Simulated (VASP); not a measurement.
Computed with LDA (Ceperley-Alder, Perdew-Zunger), VASP's LDA PAW potentials (set 64) (plane waves; VASP).

Input for VASP

**KPOINTS**
```
Automatic mesh
0
Gamma
4 6 6
0 0 0
```

POSCAR:
```
ZnS
1
    5.4526128297     0.0000000000     0.0000000000
    0.0000000000     3.8610887824     0.0000000000
    0.0000000000     0.0000000000     3.6730202965
Zn S
2 2
Direct
  0.9957651824   0.0000000000   0.0000000000
  0.4957651824   0.5000000000   0.5000000000
  0.2542348176   0.0000000000   0.5000000000
  0.7542348176   0.5000000000   1.0000000000
```

INCAR:
```
ALGO = Normal
EDIFF = 1E-6
EDIFFG = -0.01
ENCUT = 500
IBRION = 2
ISIF = 3
ISMEAR = 0
LASPH = .TRUE.
LATTICE_CONSTRAINTS = .FALSE. .FALSE. .TRUE.
LCHARG = .FALSE.
LMAXMIX = 4
LREAL = .FALSE.
LWAVE = .FALSE.
NELM = 100
NSW = 30
PREC = Accurate
SIGMA = 0.05
SYSTEM = ZnS
```

POTCAR, in this order: Zn S (LDA.64 set). Program: vasp_std.

Output of the run:

File OSZICAR:
```
       N       E                     dE             d eps       ncg     rms          rms(c)
DAV:   1     0.230152548286E+03    0.23015E+03   -0.17490E+04  2112   0.194E+03
DAV:   2     0.447609512472E+01   -0.22568E+03   -0.22006E+03  2238   0.370E+02
DAV:   3    -0.167185180037E+02   -0.21195E+02   -0.21075E+02  2478   0.117E+02
DAV:   4    -0.172093050220E+02   -0.49079E+00   -0.49024E+00  2502   0.184E+01
DAV:   5    -0.172184024933E+02   -0.90975E-02   -0.90968E-02  2534   0.245E+00    0.104E+01
DAV:   6    -0.163683988806E+02    0.85000E+00   -0.20874E+00  3152   0.446E+01    0.784E+00
DAV:   7    -0.163758808455E+02   -0.74820E-02   -0.17628E+00  2202   0.812E+00    0.327E+00
DAV:   8    -0.163523820363E+02    0.23499E-01   -0.94529E-02  2872   0.352E+00    0.105E+00
DAV:   9    -0.163513578396E+02    0.10242E-02   -0.17246E-02  2868   0.213E+00    0.269E-01
DAV:  10    -0.163514252170E+02   -0.67377E-04   -0.78988E-04  2498   0.299E-01    0.170E-01
DAV:  11    -0.163514447963E+02   -0.19579E-04   -0.87743E-05  2596   0.127E-01    0.774E-02
DAV:  12    -0.163514398418E+02    0.49546E-05   -0.23706E-05  2394   0.100E-01    0.120E-02
DAV:  13    -0.163514400134E+02   -0.17163E-06   -0.16952E-06  1360   0.110E-02
   1 F= -.16351440E+02 E0= -.16351440E+02  d E =-.163514E+02
```

OUTCAR:
```
------------------------ aborting loop because EDIFF is reached ----------------------------------------
  FORCE on cell =-STRESS in cart. coord.  units (eV):
  Direction    XX          YY          ZZ          XY          YZ          ZX
  --------------------------------------------------------------------------------------
  Total       -1.8261323     -2.4724286     -0.0125285      0.0000000      0.0000000      0.0000000
  in kB      -37.8359839    -51.2267214     -0.2595807      0.0000000      0.0000000      0.0000000
  external PRESSURE =     -29.7740953 kB  Pullay stress =       0.0000000 kB
  volume of cell :       77.33
      direct lattice vectors                 reciprocal lattice vectors
     5.452612830  0.000000000  0.000000000     0.183398314  0.000000000  0.000000000
     0.000000000  3.861088782  0.000000000     0.000000000  0.258994304  0.000000000
     0.000000000  0.000000000  3.673020296     0.000000000  0.000000000  0.272255506
  FREE ENERGIE OF THE ION-ELECTRON SYSTEM (eV)
  ---------------------------------------------------
  free  energy   TOTEN  =       -16.3514400134 eV

  energy  without entropy=      -16.3514400134  energy(sigma->0) =      -16.35144001

 reached required accuracy - stopping structural energy minimisation
```
(Selected blocks of OUTCAR.)

OUTCAR:
```
 val. band max:        2.2955402524   @ k =   0.0000   0.0000   0.0000

 cond. band min:       4.0569462299   @ k =   0.0000   0.0000   0.0000


 Fermi energy:         2.5144197800

 k-point     1 :       0.0000    0.0000    0.0000
  band No.  band energies     occupation
      1     -11.1275      2.00000
      2      -9.8345      2.00000
      3      -4.4981      2.00000
      4      -4.4705      2.00000
      5      -4.4686      2.00000
      6      -4.4331      2.00000
      7      -4.1162      2.00000
      8      -4.0935      2.00000
      9      -3.9626      2.00000
     10      -3.9512      2.00000
     11      -3.8794      2.00000
     12      -3.7529      2.00000
     13      -2.7226      2.00000
     14      -0.3772      2.00000
     15       0.1705      2.00000
     16       2.0125      2.00000
     17       2.0431      2.00000
     18       2.2955      2.00000
     19       4.0569      0.00000
     20       5.1685      0.00000
     21       6.3653      0.00000
     22       8.0359      0.00000

 k-point     2 :       0.2500    0.0000    0.0000
  band No.  band energies     occupation
      1     -10.9673      2.00000
      2     -10.0603      2.00000
      3      -4.5124      2.00000
      4      -4.4888      2.00000
      5      -4.4276      2.00000
      6      -4.3957      2.00000
      7      -4.1737      2.00000
      8      -4.1648      2.00000
      9      -3.9808      2.00000
     10      -3.9407      2.00000
     11      -3.9381      2.00000
     12      -3.8900      2.00000
     13      -2.0055      2.00000
     14      -0.0869      2.00000
     15       0.4337      2.00000
     16       0.9268      2.00000
     17       1.5562      2.00000
     18       1.9062      2.00000
     19       5.2587      0.00000
     20       5.4745      0.00000
     21       6.6011      0.00000
     22       7.7112      0.00000

 k-point     3 :       0.5000    0.0000    0.0000
  band No.  band energies     occupation
      1     -10.5456      2.00000
...
```

The compound is ZnS in the zinc blende structure. This cell is a film held at an in-plane strain of +3 % and +3 %.
